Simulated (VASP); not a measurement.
A convergence study with VASP on Cr (bcc, AFM order): a few settings are varied, all else stays as given below, so the limit is that of these other settings. The cell's lengths are 1 % over those of the tabulated start and one atom is moved, so it is off equilibrium.

```xyz
2
Lattice="2.9088 0.0000 0.0000 0.0000 2.9088 0.0000 0.0000 0.0000 2.9088" Properties=species:S:1:pos:R:3 pbc="T T T"
Cr     0.0000     0.0000     0.0000
Cr     1.5150     1.4544     1.4544
```
Starting moments (μB, in the order of the record's atoms Cr Cr): 1.5 -1.5.

All values below come from PBE GGA, VASP's PBE PAW potentials (set 64) (plane waves; VASP). The last row used: 550 eV cut-off, 10×10×10 Γ-centred mesh, first-order Methfessel-Paxton smearing of 0.10 eV, potentials Cr_pv.

```json
[
 {"setting": "ALGO = Normal, EDIFF = 1E-2", "E (eV/atom)": "-9.5092", "pressure (GPa)": "13.14", "largest force (eV/Å)": "0.312", "electronic steps": "8"},
 {"setting": "ALGO = Normal, EDIFF = 1E-3", "E (eV/atom)": "-9.5133", "pressure (GPa)": "-4.62", "largest force (eV/Å)": "0.319", "electronic steps": "12"},
 {"setting": "ALGO = Normal, EDIFF = 1E-4", "E (eV/atom)": "-9.5134", "pressure (GPa)": "-6.35", "largest force (eV/Å)": "0.323", "electronic steps": "13"},
 {"setting": "ALGO = Normal, EDIFF = 1E-5", "E (eV/atom)": "-9.5134", "pressure (GPa)": "-6.36", "largest force (eV/Å)": "0.321", "electronic steps": "14"},
 {"setting": "ALGO = Normal, EDIFF = 1E-6", "E (eV/atom)": "-9.5134", "pressure (GPa)": "-6.32", "largest force (eV/Å)": "0.321", "electronic steps": "16"},
 {"setting": "ALGO = Normal, EDIFF = 1E-7", "E (eV/atom)": "-9.5134", "pressure (GPa)": "-6.35", "largest force (eV/Å)": "0.321", "electronic steps": "18"},
 {"setting": "ALGO = Normal, EDIFF = 1E-8", "E (eV/atom)": "-9.5134", "pressure (GPa)": "-6.35", "largest force (eV/Å)": "0.321", "electronic steps": "20"},
 {"setting": "ALGO = Normal, EDIFF = 1E-9", "E (eV/atom)": "-9.5134", "pressure (GPa)": "-6.35", "largest force (eV/Å)": "0.321", "electronic steps": "21"},
 {"setting": "ALGO = Fast, EDIFF = 1E-2", "E (eV/atom)": "-9.5101", "pressure (GPa)": "-8.52", "largest force (eV/Å)": "0.321", "electronic steps": "9"},
 {"setting": "ALGO = Fast, EDIFF = 1E-3", "E (eV/atom)": "-9.5125", "pressure (GPa)": "-8.67", "largest force (eV/Å)": "0.320", "electronic steps": "11"},
 {"setting": "ALGO = Fast, EDIFF = 1E-4", "E (eV/atom)": "-9.5133", "pressure (GPa)": "-6.10", "largest force (eV/Å)": "0.324", "electronic steps": "17"},
 {"setting": "ALGO = Fast, EDIFF = 1E-5", "E (eV/atom)": "-9.5134", "pressure (GPa)": "-6.34", "largest force (eV/Å)": "0.321", "electronic steps": "20"},
 {"setting": "ALGO = Fast, EDIFF = 1E-6", "E (eV/atom)": "-9.5134", "pressure (GPa)": "-6.34", "largest force (eV/Å)": "0.321", "electronic steps": "21"},
 {"setting": "ALGO = Fast, EDIFF = 1E-7", "E (eV/atom)": "-9.5134", "pressure (GPa)": "-6.35", "largest force (eV/Å)": "0.321", "electronic steps": "26"},
 {"setting": "ALGO = Fast, EDIFF = 1E-8", "E (eV/atom)": "-9.5134", "pressure (GPa)": "-6.35", "largest force (eV/Å)": "0.321", "electronic steps": "27"},
 {"setting": "ALGO = Fast, EDIFF = 1E-9", "E (eV/atom)": "-9.5134", "pressure (GPa)": "-6.35", "largest force (eV/Å)": "0.321", "electronic steps": "32"},
 {"setting": "ALGO = All, EDIFF = 1E-3", "E (eV/atom)": "-9.5131", "pressure (GPa)": "-6.09", "largest force (eV/Å)": "0.316", "electronic steps": "18"},
 {"setting": "ALGO = All, EDIFF = 1E-4", "E (eV/atom)": "-9.5133", "pressure (GPa)": "-6.60", "largest force (eV/Å)": "0.323", "electronic steps": "21"},
 {"setting": "ALGO = All, EDIFF = 1E-5", "E (eV/atom)": "-9.5134", "pressure (GPa)": "-6.22", "largest force (eV/Å)": "0.319", "electronic steps": "23"},
 {"setting": "ALGO = All, EDIFF = 1E-6", "E (eV/atom)": "-9.5134", "pressure (GPa)": "-6.34", "largest force (eV/Å)": "0.321", "electronic steps": "30"},
 {"setting": "ALGO = All, EDIFF = 1E-7", "E (eV/atom)": "-9.5134", "pressure (GPa)": "-6.36", "largest force (eV/Å)": "0.321", "electronic steps": "33"},
 {"setting": "ALGO = All, EDIFF = 1E-8", "E (eV/atom)": "-9.5134", "pressure (GPa)": "-6.35", "largest force (eV/Å)": "0.321", "electronic steps": "37"},
 {"setting": "ALGO = All, EDIFF = 1E-9", "E (eV/atom)": "-9.5134", "pressure (GPa)": "-6.35", "largest force (eV/Å)": "0.321", "electronic steps": "40"}
]
```

Left out are rungs that failed or repeat a setting and relaxations that didn't move; long series are thinned to 24 rows.

The compound is Cr in the bcc, AFM order structure. The cell was not relaxed at this level, it is distorted from the ideal structure. The spin order is the one that the start imposed; others were not tried in this run.
